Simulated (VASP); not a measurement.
All values below come from r2SCAN meta-GGA, VASP's PBE PAW potentials (set 64) (plane waves; VASP).

VASP input:

**INCAR**
```
ALGO=Normal
DIPOL=0.5 0.5 0.5
EDIFF=1E-6
ENCUT=450
IDIPOL=3
ISMEAR=0
LASPH=T
LCHARG=F
LDIPOL=T
LMAXMIX=4
LMIXTAU=T
LORBIT=11
LREAL=Auto
LVHAR=T
LWAVE=F
METAGGA=R2SCAN
NELM=100
NELMIN=4
PREC=Normal
SIGMA=0.05
SYSTEM=PbF2(110) slab
```

### POSCAR
```
PbF2(110) slab
1
    4.1856063956     0.0000000000     0.0000000000
    0.0000000000     5.9193417263     0.0000000000
    0.0000000000     0.0000000000    27.5046528255
Pb F
6 12
Direct
  1.0000000000   0.0000000000   0.3109230980
  0.5000000000   0.5000000000   0.3846060774
  1.0000000000   0.0000000000   0.4621600188
  0.5000000000   0.5000000000   0.5378399812
  1.0000000000   0.0000000000   0.6153939226
  0.5000000000   0.5000000000   0.6890769020
  0.5000000000   0.2458712814   0.3103000493
  1.0000000000   0.2467859931   0.3852031990
  1.0000000000   0.7532140069   0.3852031990
  0.5000000000   0.7541287186   0.3103000493
  0.5000000000   0.2496212647   0.4620651622
  1.0000000000   0.2503787353   0.5379348378
  1.0000000000   0.7496212647   0.5379348378
  0.5000000000   0.7503787353   0.4620651622
  0.5000000000   0.2532140069   0.6147968010
  1.0000000000   0.2541287186   0.6896999507
  1.0000000000   0.7458712814   0.6896999507
  0.5000000000   0.7467859931   0.6147968010
```

KPOINTS:
```
Automatic mesh
0
Gamma
5 4 1
0 0 0
```

POTCAR, in this order: Pb_d F (PBE.64 set). Program: vasp_std. Read from the step before: WAVECAR.

The run wrote:

OUTCAR:
```
 ion  position               nearest neighbor table
   1  0.000  0.000  0.311-   8 2.51   9 2.51   7 2.55  10 2.55   7 2.55  10 2.55
   2  0.500  0.500  0.385-   7 2.54  10 2.54   9 2.57   8 2.57   8 2.57   9 2.57  11 2.60  14 2.60
  LATTYP: Found a simple orthorhombic cell.
 ALAT       =     4.1856063956
 B/A-ratio  =     1.4142136567
 C/A-ratio  =     6.5712468460
 Subroutine PRICEL returns:
 Original cell was already a primitive cell.
 Subroutine GETGRP returns: Found  8 space group operations
The static configuration has the point symmetry C_2v.
 The point group associated with its full space group is D_2h.
The dynamic configuration has the point symmetry C_2v.
 Subroutine INISYM returns: Found  8 space group operations
 Subroutine IBZKPT returns following result:
 Found      9 irreducible k-points:

 Following reciprocal coordinates:
            Coordinates               Weight
  0.000000  0.000000  0.000000      1.000000
  0.200000  0.000000  0.000000      2.000000
  0.400000  0.000000  0.000000      2.000000
  0.000000  0.250000  0.000000      2.000000
  0.200000  0.250000  0.000000      4.000000
  0.400000  0.250000  0.000000      4.000000
  0.000000  0.500000  0.000000      1.000000
  0.200000  0.500000  0.000000      2.000000
  0.400000  0.500000  0.000000      2.000000
   k-points           NKPTS =      9   k-points in BZ     NKDIM =      9   number of bands    NBANDS=    100
   number of dos      NEDOS =    301   number of ions     NIONS =     18
   total plane-waves  NPLWV = 110592
   dimension x,y,z NGX =    24 NGY =   32 NGZ =  144
   dimension x,y,z NGXF=    48 NGYF=   64 NGZF=  288
   ions per type =               6  12
   PREC   = normal    normal or accurate (medium, high low for compatibility)
   ISTART =      1    job   : 0-new  1-cont  2-samecut
   ICHARG =      0    charge: 1-file 2-atom 10-const
   ISPIN  =      1    spin polarized calculation?
   LNONCOLLINEAR =      F non collinear calculations
   LSORBIT =      F    spin-orbit coupling
...
```

OSZICAR:
```
       N       E                     dE             d eps       ncg     rms          rms(c)
DAV:   1    -0.419819538974E+03   -0.41982E+03   -0.99443E-04  1808   0.138E-01    0.444E-03
DAV:   2    -0.419819651434E+03   -0.11246E-03   -0.24972E-05  1872   0.244E-02    0.256E-03
DAV:   3    -0.419819654977E+03   -0.35429E-05   -0.72773E-06  1612   0.149E-02    0.145E-03
DAV:   4    -0.419819642987E+03    0.11990E-04   -0.50876E-06  1504   0.124E-02    0.943E-04
DAV:   5    -0.419819554091E+03    0.88896E-04   -0.51465E-06  1488   0.122E-02    0.430E-04
DAV:   6    -0.419819672903E+03   -0.11881E-03   -0.41039E-06  1432   0.121E-02    0.330E-04
DAV:   7    -0.419819551610E+03    0.12129E-03   -0.21992E-06  1296   0.883E-03    0.254E-04
DAV:   8    -0.419819632137E+03   -0.80527E-04   -0.10650E-06  1184   0.639E-03    0.183E-04
DAV:   9    -0.419819597568E+03    0.34569E-04   -0.42388E-07  1120   0.435E-03    0.124E-04
DAV:  10    -0.419819597814E+03   -0.24545E-06   -0.45306E-07  1112   0.451E-03
   1 F= -.41981960E+03 E0= -.41981960E+03  d E =-.203782E-15
```

OUTCAR:
```
------------------------ aborting loop because EDIFF is reached ----------------------------------------
  FORCE on cell =-STRESS in cart. coord.  units (eV):
  Direction    XX          YY          ZZ          XY          YZ          ZX
  --------------------------------------------------------------------------------------
  Total       -8.5521281     -6.9738596     -7.4090163      0.0000000      0.0000000      0.0000000
  in kB      -20.1069786    -16.3962984    -17.4193989      0.0000000      0.0000000      0.0000000
  external PRESSURE =     -17.9742253 kB  Pullay stress =       0.0000000 kB
  volume of cell :      681.46
      direct lattice vectors                 reciprocal lattice vectors
     4.185606396  0.000000000  0.000000000     0.238914008  0.000000000  0.000000000
     0.000000000  5.919341726  0.000000000     0.000000000  0.168937704  0.000000000
     0.000000000  0.000000000 27.504652825     0.000000000  0.000000000  0.036357485
 POSITION                                       TOTAL-FORCE (eV/Angst)
 -----------------------------------------------------------------------------------
      0.00000      0.00000      8.55183        -0.000000      0.000000      0.453674
      2.09280      2.95967     10.57846        -0.000000      0.000000     -0.612758
      0.00000      0.00000     12.71155        -0.000000      0.000000      0.180232
      2.09280      2.95967     14.79310        -0.000000      0.000000     -0.180232
      0.00000      0.00000     16.92620        -0.000000      0.000000      0.612758
      2.09280      2.95967     18.95282        -0.000000      0.000000     -0.453674
      2.09280      1.45540      8.53470        -0.000000     -0.328305      0.289998
      0.00000      1.46081     10.59488        -0.000000     -0.281936     -0.324904
      0.00000      4.45853     10.59488        -0.000000      0.281936     -0.324904
      2.09280      4.46395      8.53470         0.000000      0.328305      0.289998
      2.09280      1.47759     12.70894         0.000000     -0.012087      0.018399
      0.00000      1.48208     14.79571        -0.000000      0.012087     -0.018399
      0.00000      4.43726     14.79571        -0.000000     -0.012087     -0.018399
      2.09280      4.44175     12.70894        -0.000000      0.012087      0.018399
      2.09280      1.49886     16.90977         0.000000      0.281936      0.324904
      0.00000      1.50427     18.96996        -0.000000      0.328305     -0.289998
      0.00000      4.41507     18.96996        -0.000000     -0.328305     -0.289998
      2.09280      4.42048     16.90977        -0.000000     -0.281936      0.324904
 -----------------------------------------------------------------------------------
    total drift:                                0.000000      0.000000      0.000000
  FREE ENERGIE OF THE ION-ELECTRON SYSTEM (eV)
  ---------------------------------------------------
  free  energy   TOTEN  =      -419.8195978139 eV

  energy  without entropy=     -419.8195978139  energy(sigma->0) =     -419.81959781

 total charge

# of ion       s       p       d       tot
------------------------------------------
    1        1.508   0.277   9.853  11.638
    2        1.550   0.261   9.859  11.670
    3        1.552   0.262   9.860  11.675
    4        1.552   0.262   9.860  11.675
    5        1.550   0.261   9.859  11.670
    6        1.508   0.277   9.853  11.638
    7        1.756   4.345   0.000   6.101
    8        1.758   4.356   0.000   6.115
    9        1.758   4.356   0.000   6.115
   10        1.756   4.345   0.000   6.101
   11        1.758   4.359   0.000   6.117
   12        1.758   4.359   0.000   6.117
   13        1.758   4.359   0.000   6.117
   14        1.758   4.359   0.000   6.117
   15        1.758   4.356   0.000   6.115
   16        1.756   4.345   0.000   6.101
   17        1.756   4.345   0.000   6.101
   18        1.758   4.356   0.000   6.115
--------------------------------------------------
tot         30.309  53.840  59.146 143.295
```
(Selected blocks of OUTCAR.)

This is a single-point run at fixed positions: the electronic loop converged, but forces of up to 0.61 eV/Å show that the slab is not relaxed.  At this cut-off the stress carries a Pulay error, which pulls relaxed volumes low.

The cell is a thin slab with vacuum, built from PbF2 (fluorite, the β form): (110) face.
